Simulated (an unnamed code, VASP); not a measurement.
# Cross-check of WSeS between VASP and the unnamed code, part 3 of 3

Wanted: the spread between two codes on one cell, functional and k mesh. The cell is taken from a series of runs on this material, whose earlier steps may have relaxed, scaled, displaced or heated it; both programs get it as it stands.

VASP 6.6.1 and the unnamed code.

So far: Starting point; the unnamed code: zone-centre phonons, PBEsol, pair 1; VASP: zone-centre phonons, PBEsol, pair 1; Comparison.

### 5. VASP: zone-centre phonons, PBEsol, pair 2

Level of this step: PBEsol, no spin polarisation; plane waves and PAW (W, S, Se) (VASP).

Second derivatives magnify differences that forces hide, and they need a tight electronic threshold.

Input file INCAR:

```
SYSTEM = WSeS
PREC = Accurate
ENCUT = 600
EDIFF = 1E-08
NELM = 120
ISMEAR = 0
SIGMA = 0.01
LREAL = .FALSE.
ALGO = Normal
GGA = PS
NBANDS = 15
LASPH = .TRUE.
LORBIT = 11
LWAVE = .FALSE.
LCHARG = .FALSE.
ISIF = 2
IBRION = 8
GGA_COMPAT = .FALSE.
EFERMI = MIDGAP
NELMDL = -8
KPAR = 2
```

Input file POSCAR:

```
WSeS
1.0
    3.2069962185      0.0000000000      0.0000000000
   -1.6034981092      2.8884338030      0.0000000000
    0.0000000000      0.0000000000     30.4000000000
W S Se
1 1 1
Direct
    0.3348532924      0.6697065847      0.3297432171
    0.6657844190      0.3315688379      0.3794023621
    0.6660289554      0.3320579106      0.2744070523
```

Input file KPOINTS:

```
Automatic mesh
0
Gamma
12 12 1
0 0 0
```

The projector-augmented-wave data sets are W, S and Se (PBE family, release 64).

Command:

```console
mpirun -np 2 vasp_std
```

Numbers of over 12 decimals in the logs are rounded to 6 here.

What it wrote:

```text
[banner, memory and clock lines left out]
running    2 mpi-ranks, on    1 nodes
[...]
[... a notice as in an earlier step ...]

 LDA part: xc-table for (Slater+PW92), standard interpolation
 POSCAR, INCAR and KPOINTS ok, starting setup
[...]
entering main loop
       N       E                     dE             d eps       ncg     rms          rms(c)
DAV:   1     0.141740177535E+03    0.14174E+03   -0.59767E+03  1290   0.936E+02
DAV:   2    -0.627409454446E+01   -0.14801E+03   -0.13771E+03  2206   0.160E+02
DAV:   3    -0.250673471603E+02   -0.18793E+02   -0.18650E+02  1857   0.727E+01
DAV:   4    -0.254692846427E+02   -0.40194E+00   -0.39981E+00  1700   0.134E+01
[...]
DAV:  30    -0.242166595138E+02   -0.22210E-07    0.63381E-10  1387   0.372E-05    0.116E-05
DAV:  31    -0.242166595279E+02   -0.14126E-07    0.61654E-10  1100   0.295E-05    0.835E-06
DAV:  32    -0.242166595297E+02   -0.17874E-08    0.68723E-10  1331   0.171E-05
   1 F= -.24216660E+02 E0= -.24216660E+02  d E =0.000000E+00
[...]
RMM:   9    -0.707637637893E-01    0.27873E-06    0.60594E-10  2404   0.101E-04    0.250E-05
RMM:  10    -0.707634862303E-01    0.27756E-06   -0.48076E-10  2173   0.362E-05    0.855E-06
RMM:  11    -0.707634878951E-01   -0.16648E-08   -0.31692E-09  2398   0.106E-05    0.266E-06
 first order change of Fermi-energy  -0.50925E-01
 force on displaced ion       3 direction 2 :  -0.000  -8.775  -0.558
 Linear response progress:
  Degree of freedom:   9/  9
       N       E                     dE             d eps       ncg     rms          rms(c)
RMM:   1    -0.131467325303E+00   -0.13147E+00    0.70433E-02  3018   0.157E+00
RMM:   2    -0.130028889332E+00    0.14384E-02   -0.29247E-03  2064   0.357E-01    0.266E-01
RMM:   3    -0.129873437657E+00    0.15545E-03   -0.33085E-04  2196   0.107E-01    0.210E-01
RMM:   4    -0.129928021954E+00   -0.54584E-04   -0.29550E-04  2178   0.767E-02    0.435E-02
[...]
RMM:  16    -0.129927562461E+00   -0.21752E-07   -0.57052E-08  2570   0.643E-05    0.593E-06
RMM:  17    -0.129927603447E+00   -0.40986E-07   -0.12416E-08  2471   0.261E-05    0.267E-06
RMM:  18    -0.129927596084E+00    0.73637E-08    0.38648E-09  2230   0.809E-06    0.186E-06
 first order change of Fermi-energy  -0.88552E+00
 force on displaced ion       3 direction 3 :  -0.000  -0.558 -16.691
 Linear response finished
```

OUTCAR, selected parts (step 5):

```text
  Total       -0.6918026     -2.9930208     -0.0899866     -0.0000000      0.0008492      0.0000000
  in kB       -3.9360292    -17.0288715     -0.5119813     -0.0000000      0.0048313      0.0000000
  external PRESSURE =      -7.1589607 kB  Pullay stress =       0.0000000 kB

 POSITION                                       TOTAL-FORCE (eV/Angst)
 -----------------------------------------------------------------------------------
      0.00000      1.93440     10.02419         0.000000      0.001768      0.012944
      1.60350      0.95771     11.53383        -0.000000     -0.000669     -0.032823
      1.60350      0.95913      8.34197        -0.000000     -0.001099      0.019879
 -----------------------------------------------------------------------------------
    total drift:                               -0.000000     -0.000104     -0.000124

[... 1 part as in an earlier step ...]

[... 1 further part left out ...]
```

### 6. The unnamed code: zone-centre phonons, PBEsol, pair 2

The same cell, functional and mesh now go to the unnamed code, which takes its cutoff from its data sets.

The cell is taken from a series of runs on this material, whose earlier steps may have relaxed, scaled, displaced or heated it; both programs get it as it stands.

Input file input.yaml:

```yaml
crystal:
  lattice:
    - [3.2069962185, 0.0, 0.0]
    - [-1.6034981092, 2.888433803, 0.0]
    - [0.0, 0.0, 30.4]
  atoms:
    - { symbol: W, position: [0.3348532924, 0.6697065847, 0.3297432171] }
    - { symbol: S, position: [0.665784419, 0.3315688379, 0.3794023621] }
    - { symbol: Se, position: [0.6660289553, 0.3320579106, 0.2744070523] }
  periodic: [true, true, false]
kpoints:
  mp_grid: { grid: [12, 12, 1] }
hamiltonian:
  xc: pbesol
  pseudopotentials: { kind: paw, paw: { folder: soft_1 }, xc_functional: pbe }
scf:
  occupations: { method: fixed }
output:
  eigenvalues: true
phonons:
  method: dfpt
```

Command:

```console
dft run input.yaml --threads 4 --pin off --max-ram 16384MiB --backend cpu --events-out ev --progress --plain --runs-dir out
```

What it wrote:

```text
[...]
Crystal: 3 atoms, lattice volume = 281.601 Å³
Basis set: ecut = 420 eV, 5601 PW (Γ), exchange–correlation on 48×48×432 points (8 copies of the dense FFT grid, shifted against one another)
Bands: 22, of which v1, the nominal top of the filled ones, is band 18 counted from 1 (17 counted from 0)
Symmetry: 2 space group operations
k-points: 43 of 144 (time reversal used)
[...]
k-point 2: bands = [... 14 lower, -7.9159, -7.1236, -6.9505, -5.8428, -3.3692, -2.7857, -2.5550, -1.8773]
  k-point 42: bands = [... 14 lower, -8.9841, -8.6632, -7.2604, -6.1755, -3.2921, -2.3713, -2.2379, -0.7347]
[...]
ASR residual: 5.327e-5 → 0.000e0 eV/Å²; symmetrization residual: 5.802e-6 eV/Å²
  ASR residual per site (eV/Å²): 1.81e-5 5.33e-5 1.42e-5
  Γ frequencies (cm⁻¹): 0.00 0.00 0.00 197.14 202.00 278.37 318.36 327.67 410.93
[...]
[key lines of the parts left out:]
SCF converged after 13 iterations
Free energy (F): -16568.829457 eV
Fermi energy:    -5.445903 eV
```

Elapsed: 92 s, on 4 threads of Arm Neoverse V1, shared host; peak memory 1.3 GiB.

### 7. Differences

What differs besides the data sets and the points named for the pairs above, as far as they apply: the data sets hold 36 valence electrons in the unnamed code (on its PAW soft_1 files) and 18 in VASP. Total energies have different zeros and are not compared.

Both answers:

```csv
quantity,unnamed code,VASP,difference
optical mode 1 (cm⁻¹),197.1,197.9,-0.37 %
optical mode 2 (cm⁻¹),202.0,202.7,-0.37 %
optical mode 3 (cm⁻¹),278.4,280.3,-0.67 %
optical mode 4 (cm⁻¹),318.4,319.9,-0.48 %
optical mode 5 (cm⁻¹),327.7,329.4,-0.51 %
optical mode 6 (cm⁻¹),410.9,413.6,-0.64 %
```

Modes are paired by rising frequency, not by their patterns, so a pair may set unlike modes beside each other; they are those without the splitting of longitudinal modes. Where the cell holds vacuum, a pressure given here is an average over it and none of the material.

### 8. Summary of results

| Property | Result |
| --- | --- |
| r.m.s. difference of the optical zone-centre modes, each program's sorted by frequency (zone-centre phonons, PBEsol, pair 1) | 1.7 cm⁻¹ |
| difference in optical mode 3 (zone-centre phonons, PBEsol, pair 1) | -0.7 % |
| r.m.s. difference of the optical zone-centre modes, each program's sorted by frequency (zone-centre phonons, PBEsol, pair 2) | 1.7 cm⁻¹ |
| difference in optical mode 3 (zone-centre phonons, PBEsol, pair 2) | -0.7 % |

The r.m.s. difference of the optical zone-centre modes, each program's sorted by frequency is 1.7 cm⁻¹ (zone-centre phonons, PBEsol, pair 1). The data sets hold unlike numbers of valence electrons (36 in the unnamed code and 18 in VASP), so part of the differences may come from the potentials. Among the rows given in per cent, the largest difference of the zone-centre phonons, PBEsol, pair 1 pair is in optical mode 3, -0.7 %. Among the rows given in per cent, the largest difference of the zone-centre phonons, PBEsol, pair 2 pair is in optical mode 3, -0.7 %. Such differences can come from data sets, numerical settings and the points named under the comparisons, not from the functional's error against experiment.

[Lines on the potential files, build, host, timing and source positions are cut from VASP's logs without a mark.]

[Logs are printed without paths, hosts, clocks, repeated set-up lines and the standing remarks that a program may print on its own settings, such as how far it seeks lower states.]

[Hosts, paths, dates, database ids (printed as entryN), source tags and the programs' standing remarks are cut or masked in the printed files.]

[VASP runs that did not converge can be left out without a line of their own.]
